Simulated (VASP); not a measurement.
All values below come from PBE GGA, VASP's PBE PAW potentials (set 64) (plane waves; VASP).

VASP input:

INCAR:
```
LORBIT=11   # lm-projected
ISMEAR=1   # Methfessel-Paxton
ALGO=Normal
LREAL=.FALSE.   # projection in real space or not
EDIFF=1E-6   # SCF stop (eV)
IDIPOL=3
LMAXMIX=4   # l cut-off of mixed one-centre charges
SIGMA=0.1   # width (eV)
SYSTEM=NbC(100) slab
LWAVE=.FALSE.
NELM=100   # most electronic steps
ENCUT=450   # plane-wave cut-off (eV)
GGA=PE
LDIPOL=.TRUE.
NELMIN=4
PREC=Normal
LCHARG=.FALSE.
LASPH=.TRUE.   # aspherical one-centre terms
DIPOL=0.5 0.5 0.5
LVHAR=.TRUE.
```

File KPOINTS:
```
Automatic
0
gamma
9 9 1
0 0 0
```

### POSCAR
```
NbC(100) slab
1
    3.1696792335     0.0000000000     0.0000000000
    0.0000000000     3.1696792335     0.0000000000
    0.0000000000     0.0000000000    28.4901060480
Nb C
6 6
Direct
  0.0000000000   0.5000000000   0.3084254753
  0.5000000000   0.0000000000   0.3833612255
  0.0000000000   0.5000000000   0.4597343050
  0.5000000000   0.0000000000   0.5402656950
  0.0000000000   0.5000000000   0.6166387745
  0.5000000000   0.0000000000   0.6915745247
  0.0000000000   0.5000000000   0.3812824177
  0.5000000000   0.0000000000   0.3019560296
  0.0000000000   0.5000000000   0.5386092125
  0.5000000000   0.0000000000   0.4613907875
  0.0000000000   0.5000000000   0.6980439704
  0.5000000000   0.0000000000   0.6187175823
```

POTCAR, in this order: Nb_sv C (PBE.64 set). Program: vasp_std. Read from the step before: WAVECAR.

### Question
What will the output report for the number of irreducible k-points (NKPTS), largest plane-wave count, number of space-group operations, FFT grid (NGX, NGY, NGZ)?

### Answer

| Quantity | Value |
|---|---|
| number of irreducible k-points (NKPTS) | 15 |
| largest plane-wave count | 6299 |
| number of space-group operations | 16 |
| FFT grid (NGX, NGY, NGZ) | 16 × 16 × 150 |

The cell is a thin slab with vacuum, built from NbC (rock salt): (100) face.
